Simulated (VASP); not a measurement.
Computed with HSE06 screened hybrid, VASP's PBE PAW potentials (set 64) (plane waves; VASP).

Input for VASP

POSCAR:
```
MgZn35O36
1
    4.9323206973    -8.5430314063     0.0000000000
    4.9323206973     8.5430314063     0.0000000000
    0.0000000000     0.0000000000    10.5847754337
Zn O Mg
35 36 1
Direct
  0.2221956975   0.1110486765   0.2507936524
  0.1110977637   0.2221828159   0.0006089346
  0.2222910432   0.1111584161   0.7505739119
  0.1107423859   0.2225968650   0.5002910256
  0.2214774309   0.4440890708   0.2512563605
  0.1110817371   0.5556156177   0.0005874328
  0.2232478366   0.4450537269   0.7507475091
  0.1104873155   0.5547619296   0.5003076365
  0.2221931509   0.7777637445   0.2507933491
  0.1110968677   0.8888574660   0.0007551453
  0.2223438029   0.7777888427   0.7505993481
  0.1110247768   0.8887494783   0.5008631235
  0.5555975034   0.1111402929   0.2506993818
  0.4444716237   0.2222429348   0.0007819458
  0.5554526350   0.1110667485   0.7506895703
  0.4448514868   0.2224449002   0.5004814951
  0.5557423905   0.4440824380   0.2513908277
  0.4445575267   0.5556785831   0.0014916345
  0.5549290873   0.4450909959   0.7505902264
  0.5558602189   0.7783198971   0.2514494268
  0.4445156178   0.8888312235   0.0008764508
  0.5550056498   0.7766325050   0.7505773352
  0.4451064017   0.8889811449   0.5005296036
  0.8888270917   0.1110830326   0.2507071699
  0.7777661125   0.2222328475   0.0008433109
  0.8890136432   0.1110841962   0.7506847486
  0.7777075731   0.2221623595   0.5010633372
  0.8888063061   0.4444556246   0.2506271089
  0.7777134635   0.5555174160   0.0008732260
  0.8888934149   0.4446162523   0.7506076244
  0.7767347067   0.5548235950   0.5003892233
  0.8889468387   0.7777340056   0.2508303449
  0.7776982305   0.8888479927   0.0008182612
  0.8888017062   0.7776942031   0.7505844859
  0.7769338202   0.8885532570   0.5006143356
  0.2221544742   0.1111723719   0.4402033869
  0.1110098216   0.2222239504   0.1902197236
  0.2222586659   0.1110345068   0.9399637735
  0.1114036345   0.2226018645   0.6899231523
  0.2242555214   0.4456008782   0.4409613347
  0.1110033088   0.5555100072   0.1902327819
  0.2224645437   0.4445634515   0.9400469110
  0.1112400828   0.5554752503   0.6899123261
  0.2223388201   0.7775688694   0.4401683341
  0.1110771993   0.8888209009   0.1902211174
  0.2223686918   0.7779198521   0.9400323289
  0.1111458708   0.8889005212   0.6902711394
  0.5556133213   0.1110107695   0.4400250086
  0.4445741583   0.2223233592   0.1903349717
  0.5555568618   0.1110402352   0.9401060632
  0.4446012966   0.2226346553   0.6899973772
  0.5539978842   0.4451898620   0.4410634073
  0.4443637499   0.5555498105   0.1913482484
  0.5554818403   0.4445279585   0.9398760215
  0.4442741432   0.5554947511   0.6866608572
  0.5542786162   0.7753772994   0.4411111641
  0.4446168062   0.8888388786   0.1905219932
  0.5555198592   0.7776912896   0.9398629581
  0.4446383708   0.8887770793   0.6899924748
  0.8884539206   0.1107561621   0.4400733560
  0.7777446965   0.2222130397   0.1902741565
  0.8887913092   0.1110507169   0.9400884715
  0.7778340616   0.2223157340   0.6902993808
  0.8884303106   0.4442543754   0.4400237217
  0.7774326778   0.5554133457   0.1903825183
  0.8887746829   0.4443807662   0.9399869761
  0.7773602041   0.5553455277   0.6899137775
  0.8886016148   0.7775164574   0.4401602561
  0.7775538894   0.8887626458   0.1904782271
  0.8888792122   0.7777618581   0.9400978119
  0.7775464404   0.8887907148   0.6901228503
  0.4441185793   0.5552111878   0.4993151371
```

File KPOINTS:
```
Automatic mesh
0
gamma
1 1 1
```

**INCAR**
```
SYSTEM=MgZn35O36
PREC=Normal; ENCUT=400; LREAL=Auto
LASPH=T; ISYM=0; NELECT=640.0
EDIFF=1E-5; NELM=50; NELMIN=4
ALGO=Normal; LMAXMIX=4
ISMEAR=0; SIGMA=0.05
GGA=PE; LHFCALC=T; AEXX=0.25
HFSCREEN=0.2; PRECFOCK=Fast
ISIF=0
LWAVE=F; LCHARG=F
```

POTCAR, in this order: Zn O Mg (PBE.64 set). Program: vasp_gam. Read from the step before: WAVECAR.

Output of the run:

**OSZICAR**
```
       N       E                     dE             d eps       ncg     rms          rms(c)
DAV:   1    -0.408171239153E+03   -0.40817E+03   -0.23536E+01   945   0.430E+01    0.101E+01
DAV:   2    -0.408000279226E+03    0.17096E+00   -0.11202E+01   954   0.141E+01    0.338E+00
DAV:   3    -0.408030985197E+03   -0.30706E-01   -0.91615E-01  1014   0.407E+00    0.189E+00
DAV:   4    -0.408034103449E+03   -0.31183E-02   -0.13544E-01   870   0.821E-01    0.108E+00
DAV:   5    -0.408029179679E+03    0.49238E-02   -0.34256E-03  1041   0.270E-01    0.637E-01
DAV:   6    -0.408027278208E+03    0.19015E-02   -0.12772E-03   987   0.132E-01    0.381E-01
DAV:   7    -0.408026736929E+03    0.54128E-03   -0.69743E-04   888   0.626E-02    0.229E-01
DAV:   8    -0.408026546483E+03    0.19045E-03   -0.10198E-04   762   0.292E-02    0.133E-01
DAV:   9    -0.408026476358E+03    0.70125E-04   -0.37905E-05   681   0.209E-02    0.784E-02
DAV:  10    -0.408026449565E+03    0.26793E-04   -0.15359E-05   465   0.172E-02    0.466E-02
DAV:  11    -0.408026438424E+03    0.11142E-04   -0.10257E-05   465   0.166E-02    0.283E-02
DAV:  12    -0.408026433326E+03    0.50980E-05   -0.66227E-06   456   0.151E-02
   1 F= -.40802643E+03 E0= -.40802643E+03  d E =-.578166E-19
```

### OUTCAR
```
------------------------ aborting loop because EDIFF is reached ----------------------------------------
  volume of cell :      892.02
      direct lattice vectors                 reciprocal lattice vectors
     4.932320697 -8.543031406  0.000000000     0.101372159 -0.058527234  0.000000000
     4.932320697  8.543031406  0.000000000     0.101372159  0.058527234  0.000000000
     0.000000000  0.000000000 10.584775434     0.000000000  0.000000000  0.094475316
  FREE ENERGIE OF THE ION-ELECTRON SYSTEM (eV)
  ---------------------------------------------------
  free  energy   TOTEN  =      -408.0264333256 eV

  energy  without entropy=     -408.0264333256  energy(sigma->0) =     -408.02643333

  exchange ACFDT corr.  =         0.00000000  see jH, gK, PRB 81, 115126
```
(Selected blocks of OUTCAR.)

The cell is charged, with a uniform compensating background. The supercell is sampled at Γ alone, which is coarse: total energies, pressure and levels can be off, energies of defects by several tenths of an eV.

The cell is a supercell with a defect, built from ZnO (wurtzite): Mg_Zn, charge -2. Mg and Zn have the same valence, so the two added electrons fill the bottom of ZnO's conduction band, not a level of the defect: this is no true charge state of a localised defect. The cell's shape comes from a PBE relaxation. The run is not spin-polarised, so no state with unpaired spins was tried.
